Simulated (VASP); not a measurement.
Set up this calculation in VASP 6.6.1, as the native input.

| Property | Result |
| --- | --- |
| Task | electrostatic potential |
| Functional | LDA |
| Potentials or basis | VASP PAW LDA potentials, release 64 (B, P, Ga_d, N) |
| Cutoff | 520 eV |
| k mesh | 7 × 5 × 1 |
| Occupations | gaussian, width 0.05 eV |
| Spin | no spin polarisation |
| Further INCAR settings | ALGO = Fast; EDIFF = 1e-06 |

The structure of GaBPN (an interface model) lies in POSCAR:

```
GaBPN                                   
1.0
    3.1958207093      0.0000000000      0.0000000000
    0.0000000000      4.5195729900      0.0000000000
    0.0000000000      0.0000000000     25.2181344040
  B               P               Ga              N             
     8     8     8     8
Direct
     0.0000000000000000    0.0461584927488534    0.9953793837610272
     0.5000000000000000    0.5430097287910085    0.0651632992839972
     0.0000000000000000    0.0419730964346501    0.1251191367303350
     0.5000000000000000    0.5427205338863774    0.1896788705856445
     0.0000000000000000    0.0427303868210457    0.2510151091917692
     0.5000000000000000    0.5419646568486233    0.3155554774143180
     0.0000000000000000    0.0430094294850337    0.3754764984318543
     0.5000000000000000    0.5461990630670494    0.4451963966779156
     0.0000000000000000    0.2944912966737644    0.0616867639191624
     0.5000000000000000    0.7964902473401200    0.0037128481350090
     0.0000000000000000    0.2935049732293786    0.1882436002379196
     0.5000000000000000    0.7933196200024408    0.1271574004687908
     0.0000000000000000    0.2933552505812899    0.3135157827260509
     0.5000000000000000    0.7935307341822482    0.2524485267663540
     0.0000000000000000    0.2965880000749849    0.4368800908272943
     0.5000000000000000    0.7945821554399005    0.3789508731339160
     0.0000000000000000    0.9579560036049303    0.5039777065165878
     0.5000000000000000    0.4530961654119255    0.5635817569670174
     0.0000000000000000    0.9541342326582881    0.6277725668306968
     0.5000000000000000    0.4549787723168887    0.6885607514880612
     0.0000000000000000    0.9550058651646682    0.7518658107842233
     0.5000000000000000    0.4542201035769221    0.8126752161503397
     0.0000000000000000    0.9532272274414768    0.8769017397758097
     0.5000000000000000    0.4580127531631850    0.9365492792719265
     0.0000000000000000    0.2069859530370448    0.5662884011254762
     0.5000000000000000    0.7063195003015145    0.5000437855014263
     0.0000000000000000    0.2077564808099046    0.6897070249010586
     0.5000000000000000    0.7068452721854495    0.6259962009301410
     0.0000000000000000    0.2068553101020212    0.8144472406300456
     0.5000000000000000    0.7077583639248850    0.7507105553503756
     0.0000000000000000    0.2062534348955467    0.9405025844317472
     0.5000000000000000    0.7069668957985804    0.8741954860537153
```

The input as run:

INCAR

```
SYSTEM = GaBPN
PREC = Accurate
ENCUT = 520
EDIFF = 1E-6
ISMEAR = 0
SIGMA = 0.05
LREAL = .FALSE.
LASPH = .TRUE.
NELM = 60
ALGO = Fast
ISIF = 2
LWAVE = .FALSE.
LCHARG = .TRUE.
GGA = CA
LVHAR = .TRUE.
KPAR = 8
```

KPOINTS

```
regular mesh
0
G
  7 5 1
  0 0 0
```

Potentials or basis: VASP PAW LDA potentials, release 64 (B, P, Ga_d, N).

Command:

```bash
$ cat potpaw_LDA.64/B/POTCAR potpaw_LDA.64/P/POTCAR potpaw_LDA.64/Ga_d/POTCAR potpaw_LDA.64/N/POTCAR > POTCAR
$ mpirun -np 8 vasp_std > vasp.out
```

Results of the run:

```json
{
 "Pressure": "-2.1 GPa",
 "Largest force": "0.017 eV/Å",
 "Band gap on the k mesh": "0.83 eV, direct"
}
```

It took 4.1 min on 8 MPI ranks on Intel(R) Xeon(R) Platinum 8488C (Sapphire Rapids), on a shared host, peak memory 0.59 GiB a rank.
